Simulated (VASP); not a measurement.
These are PBEsol GGA, VASP's PBE PAW potentials (set 64) (plane waves; VASP) values and carry that method's errors.

VASP ran on this input.

KPOINTS:
```
Automatic mesh
0
Gamma
7 7 7
0 0 0
```

### INCAR
```
LWAVE = .FALSE.
NSW = 60   ! most ionic steps
NELM = 100   ! most electronic steps
LREAL = .FALSE.
ISIF = 3   ! ions, shape and volume
LMAXMIX = 6
IBRION = 2   ! conjugate gradients
ISMEAR = 0   ! Gaussian
EDIFFG = -0.01   ! ionic stop
LASPH = .TRUE.   ! aspherical one-centre terms
GGA = PS
EDIFF = 1E-6   ! SCF stop (eV)
ALGO = Normal   ! blocked Davidson
PREC = Accurate
SYSTEM = HgSe
ENCUT = 480   ! plane-wave cut-off (eV)
LCHARG = .FALSE.
SIGMA = 0.05   ! width (eV)
```

File POSCAR:
```
HgSe
1
    0.0000000000     3.0400000000     3.0400000000
    3.0400000000     0.0000000000     3.0400000000
    3.0400000000     3.0400000000     0.0000000000
Hg Se
1 1
Direct
  0.0000000000   0.0000000000   0.0000000000
  0.7500000000   0.7500000000   0.7500000000
```

POTCAR, in this order: Hg Se (PBE.64 set). Program: vasp_std.

Energy and stress use the plane-wave basis of the starting cell. Unless said otherwise, spin-orbit coupling is left out, though it shifts the bands of the heavy elements here.

Estimate the energy per atom (σ→0), volume per atom, band gap (on the k-mesh).

```json
{
 "energy per atom (σ→0)": "-2.403 eV/atom",
 "band gap (on the k-mesh)": "none (metal, semimetal or under 0.01 eV)",
 "volume_per_atom": "29.02 Å^3/atom"
}
```

OSZICAR:
```
...
DAV:   1    -0.483485965992E+01   -0.29386E-01   -0.57172E-01   540   0.962E+00    0.120E+00
DAV:   2    -0.480985666659E+01    0.25003E-01   -0.61353E-02   545   0.391E+00    0.419E-01
DAV:   3    -0.480729459291E+01    0.25621E-02   -0.80869E-03   545   0.944E-01    0.416E-01
DAV:   4    -0.480706960404E+01    0.22499E-03   -0.69862E-04   550   0.278E-01    0.342E-02
DAV:   5    -0.480704333526E+01    0.26269E-04   -0.25585E-04   560   0.249E-01    0.435E-02
DAV:   6    -0.480704233566E+01    0.99959E-06   -0.37517E-05   560   0.889E-02    0.686E-03
DAV:   7    -0.480704253137E+01   -0.19571E-06   -0.38444E-07   340   0.507E-03
   3 F= -.48070425E+01 E0= -.48069301E+01  d E =-.100766E-01
```

The compound is HgSe in the zinc blende structure. This run relaxes it. Symmetry was kept, so distortions that lower it aren't found.
